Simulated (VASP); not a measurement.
# Zr2CO2 in VASP: single point with PBE+D3(BJ)

Aim: the single point of Zr2CO2 with PBE+D3(BJ).

All numbers are computed with VASP 6.6.1; they aren't measurements. Logs are shortened: lines on timing, memory, paths and dates and some standing lists are left out, and cuts for length are marked.

### Step 1. The cell of the first run

The cell holds a slab with vacuum, 5 atoms: a = 3.248 Å, b = 3.248 Å, c = 22.800 Å, α = 90.00°, β = 90.00°, γ = 120.00°.

### Step 2. Single point, PBE+D3(BJ)

File INCAR:

```
SYSTEM = Zr2CO2
ALGO = Normal
DIPOL = 0.5 0.5 0.569
EDIFF = 1E-6
ENCUT = 520
GGA = PE
GGA_COMPAT = .FALSE.
IDIPOL = 3
ISIF = 2
ISMEAR = 0
IVDW = 12
LASPH = .TRUE.
LCHARG = .FALSE.
LDIPOL = .TRUE.
LREAL = .FALSE.
LWAVE = .FALSE.
NBANDS = 28
NELM = 120
NELMDL = -8
PREC = Accurate
SIGMA = 0.04
```

File KPOINTS:

```
k-points
0
G
  12 12 1
  0 0 0
```

File POSCAR:

```
Zr2CO2
1.0
    3.2484659582      0.0000000000      0.0000000000
   -1.6242329791      2.8132540432      0.0000000000
    0.0000000000      0.0000000000     22.8000000000
O Zr C
2 2 1
Direct
    0.0000000000      0.0000000000      0.4663468034
    0.3333333333      0.6666666667      0.6719403967
    0.3333333333      0.6666666667      0.5076172382
    0.0000000000      0.0000000000      0.6304157414
    0.6666666667      0.3333333333      0.5690009823
```

Potentials or basis: VASP PAW PBE potentials, release 64 (O, Zr_sv, C).

Run with:

```bash
$ cat potpaw_PBE.64/O/POTCAR potpaw_PBE.64/Zr_sv/POTCAR potpaw_PBE.64/C/POTCAR > POTCAR
$ mpirun -np 1 vasp_std > vasp.out
```

OUTCAR:

```text
SYSTEM = Zr2CO2
   EDIFF = 1E-6
   ENCUT = 520
   GGA = PE
   ISIF = 2
   ISMEAR = 0
   IVDW = 12
   LASPH = .TRUE.
   LREAL = .FALSE.
   NELM = 120
   NELMDL = -8
   PREC = Accurate
 IVDW          = 12

 ion  position               nearest neighbor table
   1  0.000  0.000  0.466-   3 2.10   3 2.10   3 2.10
   2  0.333  0.667  0.672-   4 2.10   4 2.10   4 2.10
   3  0.333  0.667  0.508-   1 2.10   1 2.10   1 2.10   5 2.34   5 2.34   5 2.34   4 3.37   4 3.37
                             4 3.37
   4  0.000  0.000  0.630-   2 2.10   2 2.10   2 2.10   5 2.34   5 2.34   5 2.34   3 3.37   3 3.37
                             3 3.37
   5  0.667  0.333  0.569-   3 2.34   3 2.34   3 2.34   4 2.34   4 2.34   4 2.34

  LATTYP: Found a hexagonal cell.
 ALAT       =     3.2484659582
 C/A-ratio  =     7.0186975309

  Lattice vectors:

 A1 = (   3.2484659582,   0.0000000000,   0.0000000000)
 A2 = (  -1.6242329791,   2.8132540432,   0.0000000000)
 A3 = (   0.0000000000,   0.0000000000,  22.8000000000)

Analysis of symmetry for initial positions (statically):
=====================================================================
 Subroutine PRICEL returns:
 Original cell was already a primitive cell.

 Routine SETGRP: Setting up the symmetry group for a
 hexagonal supercell.

 Subroutine GETGRP returns: Found  6 space group operations
 (whereof  6 operations were pure point group operations)
 out of a pool of 24 trial point group operations.

The static configuration has the point symmetry C_3v.

Analysis of symmetry for dynamics (positions and initial velocities):
=====================================================================
 Subroutine PRICEL returns:
 Original cell was already a primitive cell.

 Routine SETGRP: Setting up the symmetry group for a
 hexagonal supercell.

 Subroutine GETGRP returns: Found  6 space group operations
 (whereof  6 operations were pure point group operations)
 out of a pool of 24 trial point group operations.

The dynamic configuration has the point symmetry C_3v.

 Subroutine INISYM returns: Found  6 space group operations
 (whereof  6 operations are pure point group operations),
 and found     1 'primitive' translations

----------------------------------------------------------------------------------------

                                     Primitive cell

  volume of cell :     208.3637

  direct lattice vectors                    reciprocal lattice vectors
     3.248465958  0.000000000  0.000000000     0.307837611  0.177730128  0.000000000
    -1.624232979  2.813254043  0.000000000     0.000000000  0.355460255  0.000000000
     0.000000000  0.000000000 22.800000000     0.000000000  0.000000000  0.043859649

  length of vectors
     3.248465958  3.248465958 22.800000000     0.355460255  0.355460255  0.043859649

  position of ions in fractional coordinates (direct lattice)
     0.000000000  0.000000000  0.466346803
     0.333333333  0.666666667  0.671940397
     0.333333333  0.666666667  0.507617238
     0.000000000  0.000000000  0.630415741
     0.666666667  0.333333333  0.569000982

  ion indices of the primitive-cell ions
   primitive index   ion index
                 1           1
                 2           2
                 3           3
                 4           4
                 5           5

----------------------------------------------------------------------------------------

 KPOINTS: k-points

Automatic generation of k-mesh.
 Grid dimensions read from file:
 generate k-points for:   12   12    1

 Generating k-lattice:

  Cartesian coordinates                     Fractional coordinates (reciprocal lattice)
     0.025653134  0.014810844  0.000000000     0.083333333 -0.000000000  0.000000000
     0.000000000  0.029621688  0.000000000     0.000000000  0.083333333  0.000000000
     0.000000000  0.000000000  0.043859649     0.000000000  0.000000000  1.000000000

  Length of vectors
     0.029621688  0.029621688  0.043859649

  Shift w.r.t. Gamma in fractional coordinates (k-lattice)
     0.000000000  0.000000000  0.000000000

 Subroutine IBZKPT returns following result:
 ===========================================

 Found     19 irreducible k-points:

 Following reciprocal coordinates:
            Coordinates               Weight
  0.000000  0.000000  0.000000      1.000000
  0.083333 -0.000000  0.000000      6.000000
  0.166667 -0.000000  0.000000      6.000000
  0.250000 -0.000000  0.000000      6.000000
  0.333333 -0.000000  0.000000      6.000000
  0.416667 -0.000000  0.000000      6.000000
[... 11 lines left out ...]
  0.333333  0.250000  0.000000     12.000000
  0.333333  0.333333  0.000000      2.000000
   k-points           NKPTS =     19   k-points in BZ     NKDIM =     19   number of bands    NBANDS=     28
   number of dos      NEDOS =    301   number of ions     NIONS =      5
   total plane-waves  NPLWV = 103680
   dimension x,y,z NGX =    24 NGY =   24 NGZ =  180
   dimension x,y,z NGXF=    48 NGYF=   48 NGZF=  360
   ions per type =               2   2   1
   NGX,Y,Z   is equivalent  to a cutoff of  12.28, 12.28, 13.12 a.u.
   NGXF,Y,Z  is equivalent  to a cutoff of  24.56, 24.56, 26.25 a.u.
 SYSTEM =  Zr2CO2
   PREC   = accura    normal or accurate (medium, high low for compatibility)
   ISTART =      0    job   : 0-new  1-cont  2-samecut
   ICHARG =      2    charge: 1-file 2-atom 10-const
   ISPIN  =      1    spin polarized calculation?
   LNONCOLLINEAR =      F non collinear calculations
   LSORBIT =      F    spin-orbit coupling
   LASPH  =      T    aspherical Exc in radial PAW
   ENCUT  =  520.0 eV  38.22 Ry    6.18 a.u.   6.04  6.04 42.39*2*pi/ulx,y,z
   NELM   =    120;   NELMIN=  2; NELMDL= -8     # of ELM steps
   EDIFF  = 0.1E-05   stopping-criterion for ELM
   LREAL  =      F    real-space projection
   EDIFFG = 0.1E-04   stopping-criterion for IOM
   NSW    =      0    number of steps for IOM
   IBRION =     -1    ionic relax: 0-MD 1-quasi-New 2-CG
   NFREE  =      0    steps in history (QN), initial steepest desc. (CG)
   ISIF   =      2    stress and relaxation
   ISYM   =      2    0-nonsym 1-usesym 2-fastsym
   POTIM  = 0.5000    time-step for ionic-motion
   TEBEG  =    0.0;   TEEND  =   0.0 temperature during run
   PSTRESS=    0.0 pullay stress
   NELECT =      40.0000    total number of electrons
   NUPDOWN=      -1.0000    fix difference up-down
   EMIN   =  10.00;   EMAX   =-10.00  energy-range for DOS
   EFERMI =   0.00;   METHOD = LEGACY
   ISMEAR =     0;   SIGMA  =   0.04  broadening in eV -4-tet -1-fermi 0-gaus
   EFERMI_NEDOS =   21; number of points for ismear=-14 and -15
   IALGO  =     38    algorithm
   IMIX   =      4    mixing-type and parameters
     AMIX     =   0.40;   BMIX     =  1.00
     AMIX_MAG =   1.60;   BMIX_MAG =  1.00
  volume/ion in A,a.u.               =      41.67       281.22
  Fermi-wavevector in a.u.,A,eV,Ry     =   0.944396  1.784650 12.134815  0.891884
  Thomas-Fermi vector in A             =   2.072197
   LORBIT       =      0    0 simple, 1 ext, 2 COOP (PROOUT), +10 PAW based schemes
   GGA     = PE    functional components
   LHFCALC =     F    Hartree Fock is set to
   AEXX    =    0.0000 exact exchange contribution
   IVDW    =    12    specifies the selected vdW correction
   LEPSILON=     F    determine dielectric tensor
   LRPA    =     F    only Hartree local field effects (RPA)
 non-spin polarized calculation
 Gauss-broadening in eV      SIGMA  =   0.04
  energy-cutoff  :      520.00
  volume of cell :      208.36
 maximum number of plane-waves:      5688
   NGX = 13   NGY = 13   NGZ = 85

 dipolmoment           0.000000      0.000000     -0.000002 electrons x Angstroem

 number of electron      40.0000010 magnetization

 dipolmoment           0.000000      0.000000      0.002234 electrons x Angstroem

 Free energy of the ion-electron system (eV)
  ---------------------------------------------------
  ext. energy  EPLUGINS =         0.00000000
  ---------------------------------------------------
  free energy    TOTEN  =       -47.28443682 eV

  energy without entropy =      -47.28443682  energy(sigma->0) =      -47.28443682

 E-fermi :  -1.0870     XC(G=0):  -3.9301

 val. band max:       -1.3770623544   @ k =   0.0000   0.0000   0.0000
 cond. band min:      -0.5287192589   @ k =   0.5000  -0.0000   0.0000
 fundamental gap:      0.8483430955
 Fermi energy:        -1.0870064630

 k-point     1 :       0.0000    0.0000    0.0000
  band No.  band energies     occupation
      1     -50.0693      2.00000
      2     -50.0272      2.00000
      3     -28.4942      2.00000
      4     -28.1267      2.00000
      5     -27.7956      2.00000
      6     -27.7956      2.00000
[... 20 lines left out ...]
     27       3.1311      0.00000
     28       3.7042      0.00000

 k-point     2 :       0.0833   -0.0000    0.0000
  band No.  band energies     occupation
      1     -50.0622      2.00000
      2     -50.0213      2.00000
      3     -28.4734      2.00000
      4     -28.1380      2.00000
      5     -27.8533      2.00000
      6     -27.8387      2.00000
[... 20 lines left out ...]
     27       3.2991      0.00000
     28       3.6352      0.00000

 k-point     3 :       0.1667   -0.0000    0.0000
  band No.  band energies     occupation
      1     -50.0424      2.00000
      2     -50.0052      2.00000
      3     -28.4150      2.00000
      4     -28.2180      2.00000
      5     -28.0486      2.00000
      6     -27.9375      2.00000
[... 20 lines left out ...]
     27       3.5774      0.00000
     28       3.7570      0.00000

 k-point     4 :       0.2500   -0.0000    0.0000
  band No.  band energies     occupation
      1     -50.0150      2.00000
      2     -49.9835      2.00000
      3     -28.4193      2.00000
      4     -28.3457      2.00000
      5     -28.2914      2.00000
      6     -27.9644      2.00000
[... 20 lines left out ...]
     27       3.9074      0.00000
     28       4.3169      0.00000

 k-point     5 :       0.3333   -0.0000    0.0000
  band No.  band energies     occupation
      1     -49.9867      2.00000
      2     -49.9623      2.00000
      3     -28.6466      2.00000
      4     -28.5535      2.00000
      5     -28.2308      2.00000
      6     -27.9618      2.00000
[... 20 lines left out ...]
     27       4.5957      0.00000
     28       4.7133      0.00000

 k-point     6 :       0.4167   -0.0000    0.0000
  band No.  band energies     occupation
      1     -49.9650      2.00000
      2     -49.9476      2.00000
      3     -28.8134      2.00000
      4     -28.7202      2.00000
      5     -28.1514      2.00000
      6     -27.9972      2.00000
[... 308 lines left out ...]
      5     -28.1819      2.00000
      6     -28.0954      2.00000
[... 20 lines left out ...]
     27       4.7064      0.00000
     28       5.9451      0.00000

 k-point    17 :       0.2500    0.2500    0.0000
  band No.  band energies     occupation
      1     -49.9568      2.00000
      2     -49.9425      2.00000
      3     -28.6767      2.00000
      4     -28.6532      2.00000
      5     -28.2059      2.00000
      6     -28.1291      2.00000
[... 20 lines left out ...]
     27       4.6514      0.00000
     28       5.8577      0.00000

 k-point    18 :       0.3333    0.2500    0.0000
  band No.  band energies     occupation
      1     -49.9444      2.00000
      2     -49.9367      2.00000
      3     -28.7030      2.00000
      4     -28.6651      2.00000
      5     -28.3065      2.00000
      6     -28.2033      2.00000
[... 20 lines left out ...]
     27       4.9218      0.00000
     28       5.8486      0.00000

 k-point    19 :       0.3333    0.3333    0.0000
  band No.  band energies     occupation
      1     -49.9386      2.00000
      2     -49.9358      2.00000
      3     -28.6532      2.00000
      4     -28.6420      2.00000
      5     -28.3962      2.00000
      6     -28.2714      2.00000
[... 20 lines left out ...]
     27       5.4058      0.00000
     28       5.4059      0.00000

------------------------ aborting loop because EDIFF is reached ----------------------------------------

 vacuum level on the upper side and lower side of the slab       (xc-potential included)        -0.226        -0.270

 Edisp (eV)   -1.08043

 E8    (eV) :    -0.5029

  FORCE on cell =-STRESS in cart. coord.  units (eV):
  Direction    XX          YY          ZZ          XY          YZ          ZX
  --------------------------------------------------------------------------------------
  -------------------------------------------------------------------------------------
  Total       2.93538     2.93538     0.16992    -0.00000     0.00000     0.00000
  in kB      22.57109    22.57109     1.30657    -0.00000     0.00000     0.00000
  external pressure =       15.48 kB  Pullay stress =        0.00 kB

 VOLUME and BASIS-vectors are now :
 -----------------------------------------------------------------------------
  energy-cutoff  :      520.00
  volume of cell :      208.36
      direct lattice vectors                 reciprocal lattice vectors
     3.248465958  0.000000000  0.000000000     0.307837611  0.177730128  0.000000000
    -1.624232979  2.813254043  0.000000000     0.000000000  0.355460255  0.000000000
     0.000000000  0.000000000 22.800000000     0.000000000  0.000000000  0.043859649

 POSITION                                       TOTAL-FORCE (eV/Angst)
 -----------------------------------------------------------------------------------
      0.00000      0.00000     10.63271        -0.000000      0.000000     -0.112542
     -0.00000      1.87550     15.32024         0.000000      0.000000      0.029476
     -0.00000      1.87550     11.57367        -0.000000     -0.000000      0.066279
      0.00000      0.00000     14.37348        -0.000000      0.000000      0.001891
      1.62423      0.93775     12.97322         0.000000      0.000000      0.014897
 -----------------------------------------------------------------------------------
    total drift:                                0.000000     -0.000000     -0.000027

  FREE ENERGIE OF THE ION-ELECTRON SYSTEM (eV)
  ---------------------------------------------------
  free  energy   TOTEN  =       -48.3648694495 eV

  energy  without entropy=      -48.3648694495  energy(sigma->0) =      -48.36486945

 vacuum level on the upper side and lower side of the slab         3.891         3.845
```

Run time: 3.6 min. Hardware: 1 thread of Intel Xeon 8481C, shared host; peak memory 0.37 GiB.

What came out:

```yaml
Free_energy: -48.3649 eV
Largest_force: 0.113 eV/Å
Band_gap_on_the_k_mesh: 0.85 eV (least direct gap 1.81 eV)
Dispersion_energy_per_atom: -0.216 eV
```

Forces in eV/Å, atoms in the order of the input:
```
O    0.000  0.000 -0.113
O    0.000  0.000  0.029
Zr   0.000  0.000  0.066
Zr   0.000  0.000  0.002
C    0.000  0.000  0.015
```
